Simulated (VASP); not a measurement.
Write the native input for VASP 6.6.1 that does the following.

```
Task                      : relaxation of the atoms
Functional                : PBE
Potentials or basis       : VASP PAW PBE potentials, release 64 (C, W_sv, Al)
Cutoff                    : 520 eV
k mesh                    : 10 × 10 × 1
Occupations               : methfessel-paxton, width 0.1 eV
Spin                      : no spin polarisation
Dipole correction         : yes
Atoms held fixed (from 0) : [0]
Further INCAR settings    : ALGO = Fast; EDIFF = 1e-07; IBRION = 2; EDIFFG = -0.08; NSW = 90
```

The structure of Al4W3C4 (an interface model) lies in POSCAR:

```
Al4W3C4
1.0
    1.4602435389      2.5292160300      0.0000000000
   -2.9204870777      0.0000000000      0.0000000000
    0.0000000000      0.0000000000     28.5828597884
C W Al
4 3 4
Selective dynamics
Direct
    0.6666670000      0.3333330000      0.2099160142  F F F
    0.6666670000      0.3333330000      0.3096258607  T T T
    0.6666670000      0.3333330000      0.4093357072  T T T
    0.6666670000      0.3333330000      0.5090455537  T T T
    0.0000000000      0.0000000000      0.2597709374  T T T
    0.0000000000      0.0000000000      0.3594807839  T T T
    0.0000000000      0.0000000000      0.4591906304  T T T
    0.3333340000      0.6666660000      0.5510287565  T T T
    0.0000000000      1.0000000000      0.6307138329  T T T
    0.6666670000      0.3333330000      0.7103989094  T T T
    0.3333340000      0.6666660000      0.7900839858  T T T
```

The cell was built by a generator and needn't be a form met in nature.

One way to write it, as run:

INCAR

```
SYSTEM = Al4W3C4
PREC     = Accurate       ! precision mode
ENCUT    = 520            ! plane-wave cutoff, eV
EDIFF    = 1E-7           ! SCF threshold, eV
ISMEAR   = 1              ! smearing method
SIGMA    = 0.1            ! smearing width, eV
LREAL    = .FALSE.        ! projectors in reciprocal space
LASPH    = .TRUE.         ! aspherical terms in the spheres
NELM     = 100            ! most SCF steps
ALGO     = Fast           ! electronic algorithm
ISIF     = 2              ! what is computed and relaxed
LWAVE    = .FALSE.        ! write WAVECAR
LCHARG   = .FALSE.        ! write CHGCAR
LDIPOL   = .TRUE.       
IDIPOL   = 3            
DIPOL    = 0.5 0.5 0.473
GGA      = PE             ! functional
IBRION   = 2              ! ionic algorithm
NSW      = 90             ! ionic steps
EDIFFG   = -0.08          ! ionic threshold
```

KPOINTS

```
Automatic mesh
0
G
  10 10 1
  0 0 0
```

Potentials or basis: VASP PAW PBE potentials, release 64 (C, W_sv, Al).

Launch:

```console
$ cat potpaw_PBE.64/C/POTCAR potpaw_PBE.64/W_sv/POTCAR potpaw_PBE.64/Al/POTCAR > POTCAR
$ mpirun -np 1 vasp_std > vasp.out
```

Results of the run:

* Energy gained by relaxing: 96.0 meV/atom
* Ionic steps: 32
* Band gap on the k mesh: none (metal or under the smearing width)

It took 46 min on 1 thread of Intel(R) Xeon(R) 6975P-C (Granite Rapids), with other jobs on the host, peak memory 0.46 GiB.
